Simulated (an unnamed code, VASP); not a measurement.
# Pt (Pt(100) monolayer): VASP beside the unnamed code, part 2 of 2

Wanted: the spread between two codes on one cell, functional and k mesh. The cell is taken from a series of runs on this material, whose earlier steps may have relaxed, scaled, displaced or heated it; both programs get it as it stands.

VASP 6.6.1 and the unnamed code.

So far: unnamed code: single point, PBE, pair 1; VASP: single point, PBE, pair 1; Comparison; VASP: single point, PBE, pair 2; the unnamed code: single point, PBE, pair 2; Differences.

### 8. The unnamed code: single point, PBE, pair 3

Level of this step: the unnamed code beside VASP: Kohn-Sham DFT, plane waves, PBE (unnamed code).

A single point takes one fixed geometry, so differences don't come from the geometry; what else differs is listed under the comparison. This pair takes another cell of the material, with 3 atoms against 2 for the pair before.

The cell is taken from a series of runs on this material, whose earlier steps may have relaxed, scaled, displaced or heated it; both programs get it as it stands.

input.yaml

```yaml
crystal:
  lattice:
    - [2.7718585823, 0.0, 0.0]
    - [0.0, 2.7718585823, 0.0]
    - [0.0, 0.0, 21.92]
  atoms:
    - { symbol: Pt, position: [0.0, 0.0, 0.4105839416] }
    - { symbol: Pt, position: [0.5, 0.5, 0.5] }
    - { symbol: Pt, position: [0.0, 0.0, 0.5894160584] }
kpoints:
  mp_grid: { grid: [15, 15, 1] }
hamiltonian:
  xc: pbe
scf:
  occupations: { method: fermi_dirac, width: 0.1 }
  convergence: { dr2_threshold: 1.0e-09 }
efield:
  axis: 3
  dipole_correction: true
  ramp_position: 0.97
  ramp_width: 0.06
output:
  write_potential: true
  write_density: true
  volumetric_format: npy
```

Started as:

```bash
$ dft run input.yaml --threads 2 --pin off --max-ram 3072MiB --backend cpu --events-out ev --progress --plain --runs-dir out
```

Numbers of over 12 decimals in the logs are rounded to 6 here.

The log of the run:

```text
[...]
Crystal: 3 atoms, lattice volume = 168.416 Å³
Basis set: ecut = 420 eV, 3341 PW (Γ)
Bands: 33, of which v1, the nominal top of the filled ones, is band 27 counted from 1 (26 counted from 0)
Symmetry: 8 space group operations
k-points: 36 of 225
[...]
k-point 0: bands = [... 23 lower, 0.8757, 0.9390, 1.8079, 1.8487, 2.2421, 2.2732, 2.2732, 4.0131, ... 2 higher]
  k-point 1: bands = [... 23 lower, 0.6454, 1.1251, 1.7179, 1.9180, 2.1400, 2.1712, 2.3306, 4.4646, ... 2 higher]
  k-point 2: bands = [... 23 lower, 0.5140, 1.2241, 1.3891, 1.4603, 2.0163, 2.3889, 2.7397, 5.3357, ... 2 higher]
  k-point 35: bands = [... 23 lower, 1.9061, 2.4872, 2.9515, 3.0414, 5.4894, 6.1523, 8.6403, 9.6901, ... 2 higher]
[key lines of the parts left out:]
SCF converged after 10 iterations
Free energy (F): -37567.384406 eV
Fermi energy:    2.086112 eV
Dipole field:    D = -0.000000 V/Å  (p = -0.000000 e·Å, saw-weighted, corrected)
Work function:   Φ+ = 5.6896 eV   Φ− = 5.6896 eV
```

It took 28 s on 2 threads of Arm Neoverse N1, shared host.

### 9. VASP: single point, PBE, pair 3

The same cell, functional, mesh and smearing now go to VASP, with its own data sets.

INCAR

```
SYSTEM = Pt
PREC = Accurate
ENCUT = 400
EDIFF = 1E-06
NELM = 120
ISMEAR = -1
SIGMA = 0.1
LREAL = .FALSE.
ALGO = Normal
GGA = PE
NBANDS = 21
LASPH = .TRUE.
LORBIT = 11
LWAVE = .FALSE.
LCHARG = .FALSE.
ISIF = 2
LDIPOL = .TRUE.
IDIPOL = 3
DIPOL = 0.5 0.5 0.5
LVHAR = .TRUE.
GGA_COMPAT = .FALSE.
NELMDL = -8
KPAR = 2
```

POSCAR

```
Pt
1.0
    2.7718585823      0.0000000000      0.0000000000
    0.0000000000      2.7718585823      0.0000000000
    0.0000000000      0.0000000000     21.9200000000
Pt
3
Direct
    0.0000000000      0.0000000000      0.4105839416
    0.5000000000      0.5000000000      0.5000000000
    0.0000000000      0.0000000000      0.5894160584
```

KPOINTS

```
Automatic mesh
0
Gamma
15 15 1
0 0 0
```

PAW data sets: Pt (PBE family, release 64).

Started as:

```bash
$ mpirun -np 2 vasp_std
```

The log of the run:

```text
[banner, memory and clock lines left out]
running    2 mpi-ranks, on    1 nodes
[...]
LDA part: xc-table for (Slater+PW92), standard interpolation
 POSCAR, INCAR and KPOINTS ok, starting setup
[...]
entering main loop
       N       E                     dE             d eps       ncg     rms          rms(c)
DAV:   1     0.174404466119E+03    0.17440E+03   -0.10797E+04  1512   0.945E+02
DAV:   2    -0.849857868020E+01   -0.18290E+03   -0.16968E+03  2121   0.209E+02
DAV:   3    -0.175871830392E+02   -0.90886E+01   -0.84750E+01  1799   0.484E+01
DAV:   4    -0.177495739755E+02   -0.16239E+00   -0.16127E+00  1889   0.692E+00
[...]
DAV:  16    -0.166457909856E+02    0.68092E-05   -0.53659E-05  1686   0.504E-02    0.584E-02
DAV:  17    -0.166457970060E+02   -0.60204E-05   -0.22134E-05  1670   0.271E-02    0.192E-02
DAV:  18    -0.166457964172E+02    0.58886E-06   -0.16146E-06  1264   0.852E-03
   1 F= -.16645796E+02 E0= -.16558401E+02  d E =-.174791E+00
```

OUTCAR, selected parts (step 9):

```text
  Total       -2.2458641     -2.2458641      0.1428176      0.0000000     -0.0000000      0.0000000
  in kB      -21.3654167    -21.3654167      1.3586563      0.0000000     -0.0000000      0.0000000
  external PRESSURE =     -13.7907257 kB  Pullay stress =       0.0000000 kB

 POSITION                                       TOTAL-FORCE (eV/Angst)
 -----------------------------------------------------------------------------------
      0.00000      0.00000      9.00000         0.000000      0.000000     -0.043301
      1.38593      1.38593     10.96000         0.000000      0.000000      0.000000
      0.00000      0.00000     12.92000        -0.000000      0.000000      0.043301
 -----------------------------------------------------------------------------------
    total drift:                               -0.000000      0.000000      0.000000

  FREE ENERGIE OF THE ION-ELECTRON SYSTEM (eV)
  ---------------------------------------------------
  free  energy   TOTEN  =       -16.6457964172 eV

  energy  without entropy=      -16.4710056484  energy(sigma->0) =      -16.55840103

[... 3 further parts left out ...]
[key lines of the parts left out:]
E-fermi :  -1.1867
```

### 10. Differences

What differs besides the data sets and the points named for the pairs above, as far as they apply: the data sets hold 54 valence electrons in the unnamed code (on its default PAW (the set named soft_2) files) and 30 in VASP. Total energies have different zeros and are not compared.

The two programs side by side:

| quantity | unnamed code | VASP | difference |
| --- | --- | --- | --- |
| work function, lower of the two faces (eV) | 5.69 | 5.70 | -0.01 |
| work function, higher of the two faces (eV) | 5.69 | 5.70 | -0.01 |

Where the cell holds vacuum, a pressure given here is an average over it and none of the material.

### 11. Summary of results

```json
{"difference in work function, lower of the two faces (single point, PBE, pair 1)": "-0.0057 eV", "difference in work function, lower of the two faces (single point, PBE, pair 2)": "-0.0024 eV", "difference in work function, lower of the two faces (single point, PBE, pair 3)": "-0.0091 eV"}
```

The difference in work function, lower of the two faces is -0.0057 eV (single point, PBE, pair 1). The data sets hold unlike numbers of valence electrons (18 in the unnamed code and 10 in VASP, 36 in the unnamed code and 20 in VASP and 54 in the unnamed code and 30 in VASP), so part of the differences may come from the potentials. 5 further pairs of this series are not shown here. How closely two codes agree says nothing of how well the functional describes the real material.

[Lines on the potential files, build, host, timing and source positions are cut from VASP's logs without a mark.]

[Logs are printed without paths, hosts, clocks, repeated set-up lines and the standing remarks that a program may print on its own settings, such as how far it seeks lower states.]

[Hosts, paths, dates, database ids (printed as entryN), source tags and the programs' standing remarks are cut or masked in the printed files.]

[VASP runs that did not converge can be left out without a line of their own.]
